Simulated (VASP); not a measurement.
# SeH2 in VASP: further runs

Runs on SeH2. Level: HSE06. Tasks: single point, relaxation of the atoms.

Everything below comes from runs of VASP 6.6.1. Logs are shortened: lines on timing, memory, paths and dates and some standing lists are left out, and cuts for length are marked.

### Step 1. The cell of the first run

The cell holds a molecule in a box, 3 atoms: a = 11.000 Å, b = 11.500 Å, c = 12.000 Å, α = 90.00°, β = 90.00°, γ = 90.00°.

### Step 2. Single point, HSE06

POSCAR reads:

```
H2Se
1.0
   11.0000000000      0.0000000000      0.0000000000
    0.0000000000     11.5000000000      0.0000000000
    0.0000000000      0.0000000000     12.0000000000
Se H
1 2
Direct
    0.5000000000      0.5000000000      0.5570607219
    0.5000000000      0.5907250676      0.4714696391
    0.5000000000      0.4092749324      0.4714696391
```

INCAR.step1 reads:

```
PREC = Accurate
ENCUT = 520
EDIFF = 1E-5
ISMEAR = 0
SIGMA = 0.01
LREAL = F
LASPH = T
NELM = 60
ALGO = Normal
ISIF = 2
LWAVE = T
LCHARG = F
NBANDS = 11
GGA = PE
LUSENCCL = F
```

INCAR.step2 reads:

```
PREC = Accurate
ENCUT = 520
EDIFF = 1E-6
ISMEAR = 0
SIGMA = 0.01
LREAL = F
LASPH = T
NELM = 60
ALGO = Normal
ISIF = 2
LWAVE = F
LCHARG = F
GGA = PE
LHFCALC = T
HFSCREEN = 0.2079
PRECFOCK = Normal
NBANDS = 11
ISTART = 1
LUSENCCL = F
```

KPOINTS reads:

```
Automatic mesh
0
Gamma
  1 1 1
```

Potentials or basis: VASP PAW PBE potentials, release 64 (Se, H).

Launch:

```console
$ cat potpaw_PBE.64/Se/POTCAR potpaw_PBE.64/H/POTCAR > POTCAR
$ cp INCAR.step1 INCAR
$ mpirun -np 1 vasp_gam > vasp.out
$ cp INCAR.step2 INCAR
$ mpirun -np 1 vasp_gam > vasp.out
```

OUTCAR:

```text
PREC = Accurate
   ENCUT = 520
   EDIFF = 1E-6
   ISMEAR = 0
   LREAL = F
   LASPH = T
   NELM = 60
   ISIF = 2
   GGA = PE
   LHFCALC = T
   HFSCREEN = 0.2079
   PRECFOCK = Normal
   ISTART = 1

 ion  position               nearest neighbor table
   1  0.500  0.500  0.557-   2 1.46   3 1.46
   2  0.500  0.591  0.471-   1 1.46
   3  0.500  0.409  0.471-   1 1.46

  LATTYP: Found a simple orthorhombic cell.
 ALAT       =    11.0000000000
 B/A-ratio  =     1.0454545455
 C/A-ratio  =     1.0909090909

  Lattice vectors:

 A1 = (  11.0000000000,   0.0000000000,   0.0000000000)
 A2 = (   0.0000000000,  11.5000000000,   0.0000000000)
 A3 = (   0.0000000000,   0.0000000000,  12.0000000000)

Analysis of symmetry for initial positions (statically):
=====================================================================
 Subroutine PRICEL returns:
 Original cell was already a primitive cell.

 Routine SETGRP: Setting up the symmetry group for a
 simple orthorhombic supercell.

 Subroutine GETGRP returns: Found  4 space group operations
 (whereof  4 operations were pure point group operations)
 out of a pool of  8 trial point group operations.

The static configuration has the point symmetry C_2v.

Analysis of symmetry for dynamics (positions and initial velocities):
=====================================================================
 Subroutine PRICEL returns:
 Original cell was already a primitive cell.

 Routine SETGRP: Setting up the symmetry group for a
 simple orthorhombic supercell.

 Subroutine GETGRP returns: Found  4 space group operations
 (whereof  4 operations were pure point group operations)
 out of a pool of  8 trial point group operations.

The dynamic configuration has the point symmetry C_2v.

 Subroutine INISYM returns: Found  4 space group operations
 (whereof  4 operations are pure point group operations),
 and found     1 'primitive' translations

----------------------------------------------------------------------------------------

                                     Primitive cell

  volume of cell :    1518.0000

  direct lattice vectors                    reciprocal lattice vectors
    11.000000000  0.000000000  0.000000000     0.090909091  0.000000000  0.000000000
[... 69 lines left out ...]
   NFREE  =      0    steps in history (QN), initial steepest desc. (CG)
   ISIF   =      2    stress and relaxation
   ISYM   =      3    0-nonsym 1-usesym 2-fastsym
   POTIM  = 0.5000    time-step for ionic-motion
   TEBEG  =    0.0;   TEEND  =   0.0 temperature during run
   PSTRESS=    0.0 pullay stress
   NELECT =       8.0000    total number of electrons
   NUPDOWN=      -1.0000    fix difference up-down
   EMIN   =  10.00;   EMAX   =-10.00  energy-range for DOS
   EFERMI =   0.00;   METHOD = LEGACY
   ISMEAR =     0;   SIGMA  =   0.01  broadening in eV -4-tet -1-fermi 0-gaus
   EFERMI_NEDOS =   21; number of points for ismear=-14 and -15
   IALGO  =     38    algorithm
   IMIX   =      1    mixing-type and parameters
     AMIX     =   0.40;   BMIX     =  1.00
     AMIX_MAG =   1.60;   BMIX_MAG =  1.00
  volume/ion in A,a.u.               =     506.00      3414.66
  Fermi-wavevector in a.u.,A,eV,Ry     =   0.284892  0.538369  1.104299  0.081164
  Thomas-Fermi vector in A             =   1.138136
   LORBIT       =      0    0 simple, 1 ext, 2 COOP (PROOUT), +10 PAW based schemes
   GGA     = PE    functional components
   LHFCALC =     T    Hartree Fock is set to
   PRECFOCK=normal    Normal, Fast or Accurate (Low or Medium for compatibility)
   ENCUT4O =  -1.0   cutoff for four orbital integrals eV
   NKREDX  =     1    reduce k-point grid by
   NKREDY  =     1    reduce k-point grid by
   NKREDZ  =     1    reduce k-point grid by
   AEXX    =    0.2500 exact exchange contribution
   HFSCREEN=    0.2079 screening length (either q_TF or 0.3 A-1)
   HFSCREENC=   0.2079 screening length for correlation (either q_TF or 0.3 A-1)
   ENCUTFOCK=  -1.0 apply spherical cutoff to Coloumb kernel
   IVDW    =     0    specifies the selected vdW correction
   LEPSILON=     F    determine dielectric tensor
   LRPA    =     F    only Hartree local field effects (RPA)
 non-spin polarized calculation
 Gauss-broadening in eV      SIGMA  =   0.01
  energy-cutoff  :      520.00
  volume of cell :     1518.00
 maximum number of plane-waves:     20458
 NGX is ok and might be reduce to    84
  NGX = 64; NGY = 70; NGZ = 70

 number of electron       7.9999999 magnetization

 Free energy of the ion-electron system (eV)
  ---------------------------------------------------
  ext. energy  EPLUGINS =         0.00000000
  ---------------------------------------------------
  free energy    TOTEN  =       -12.23492255 eV

  energy without entropy =      -12.23492255  energy(sigma->0) =      -12.23492255

 E-fermi :  -6.4699     XC(G=0):  -0.5483

 val. band max:       -6.5678657813   @ k =   0.0000   0.0000   0.0000
 cond. band min:      -0.7094780578   @ k =   0.0000   0.0000   0.0000
 fundamental gap:      5.8583877236
 Fermi energy:        -6.4699184740

 k-point     1 :       0.0000    0.0000    0.0000
  band No.  band energies     occupation
      1     -19.8680      2.00000
      2     -11.1624      2.00000
      3      -9.5750      2.00000
      4      -6.5679      2.00000
      5      -0.7095      0.00000
      6      -0.2426      0.00000
      7       0.4536      0.00000
      8       0.7767      0.00000
      9       0.8081      0.00000
     10       0.9081      0.00000
     11       0.9392      0.00000

------------------------ aborting loop because EDIFF is reached ----------------------------------------

  FORCE on cell =-STRESS in cart. coord.  units (eV):
  Direction    XX          YY          ZZ          XY          YZ          ZX
  --------------------------------------------------------------------------------------
  -------------------------------------------------------------------------------------
  Total       -0.0319583     -0.0275499     -0.0154600      0.0000000      0.0000000      0.0000000
  in kB       -0.0337305     -0.0290777     -0.0163173      0.0000000      0.0000000      0.0000000
  external PRESSURE =      -0.0263751 kB  Pullay stress =       0.0000000 kB

 VOLUME and BASIS-vectors are now :
 -----------------------------------------------------------------------------
  energy-cutoff  :      520.00
  volume of cell :     1518.00
      direct lattice vectors                 reciprocal lattice vectors
    11.000000000  0.000000000  0.000000000     0.090909091  0.000000000  0.000000000
     0.000000000 11.500000000  0.000000000     0.000000000  0.086956522  0.000000000
     0.000000000  0.000000000 12.000000000     0.000000000  0.000000000  0.083333333

 POSITION                                       TOTAL-FORCE (eV/Angst)
 -----------------------------------------------------------------------------------
      5.50000      5.75000      6.68473         0.000000      0.000000      0.013710
      5.50000      6.79334      5.65764         0.000000      0.001073     -0.006855
      5.50000      4.70666      5.65764         0.000000     -0.001073     -0.006855
 -----------------------------------------------------------------------------------
    total drift:                                0.000000     -0.000000      0.000033

  FREE ENERGIE OF THE ION-ELECTRON SYSTEM (eV)
  ---------------------------------------------------
  free  energy   TOTEN  =       -12.2349225466 eV

  energy  without entropy=      -12.2349225466  energy(sigma->0) =      -12.23492255
```

OSZICAR.step1:

```text
N       E                     dE             d eps       ncg     rms          rms(c)
DAV:   1     0.606377594294E+02    0.60638E+02   -0.16817E+03    22   0.355E+02
DAV:   2     0.973407023330E+01   -0.50904E+02   -0.50648E+02    38   0.451E+01
DAV:   3    -0.946764687772E+01   -0.19202E+02   -0.19159E+02    28   0.469E+01
DAV:   4    -0.104851644503E+02   -0.10175E+01   -0.10172E+01    22   0.155E+01
DAV:   5    -0.104946949895E+02   -0.95305E-02   -0.95305E-02    36   0.145E+00    0.615E+00
DAV:   6    -0.102417418550E+02    0.25295E+00   -0.19508E-01    33   0.181E+00    0.343E+00
DAV:   7    -0.101082741438E+02    0.13347E+00   -0.31168E-01    33   0.234E+00    0.388E-01
DAV:   8    -0.101043134403E+02    0.39607E-02   -0.11291E-02    30   0.596E-01    0.201E-01
DAV:   9    -0.101048887479E+02   -0.57531E-03   -0.83653E-04    30   0.138E-01    0.915E-02
DAV:  10    -0.101065935294E+02   -0.17048E-02   -0.65288E-04    22   0.118E-01    0.386E-02
DAV:  11    -0.101092212219E+02   -0.26277E-02   -0.10109E-03    22   0.105E-01    0.216E-02
DAV:  12    -0.101111927428E+02   -0.19715E-02   -0.42359E-04    25   0.667E-02    0.220E-02
DAV:  13    -0.101130354399E+02   -0.18427E-02   -0.30743E-04    22   0.628E-02    0.193E-02
DAV:  14    -0.101132455261E+02   -0.21009E-03   -0.23805E-05    25   0.166E-02    0.894E-03
DAV:  15    -0.101136146056E+02   -0.36908E-03   -0.40258E-05    22   0.214E-02    0.113E-02
DAV:  16    -0.101136654797E+02   -0.50874E-04   -0.40846E-06    22   0.698E-03    0.526E-03
DAV:  17    -0.101137095751E+02   -0.44095E-04   -0.19743E-06    22   0.609E-03    0.602E-03
DAV:  18    -0.101137141190E+02   -0.45439E-05   -0.15290E-07    36   0.202E-03
   1 F= -.10113714E+02 E0= -.10113714E+02  d E =-.437012E-41
```

It took 78 s on 1 × NVIDIA H100 80GB with 1 thread of AMD EPYC 7R13 (Zen 3), shared host; peak memory 1.7 GiB.

What came out:

```
Free energy                     : -12.2349 eV
Largest force                   : 0.014 eV/Å
Gap between the frontier levels : 5.86 eV
```

Forces in eV/Å, atoms in the order of the input:
```
Se   0.000  0.000  0.014
H    0.000  0.001 -0.007
H    0.000 -0.001 -0.007
```

Caveat: the PAW data sets were made with another functional, which shifts forces and pressure a little.

(Continued in part 2 of 2.)
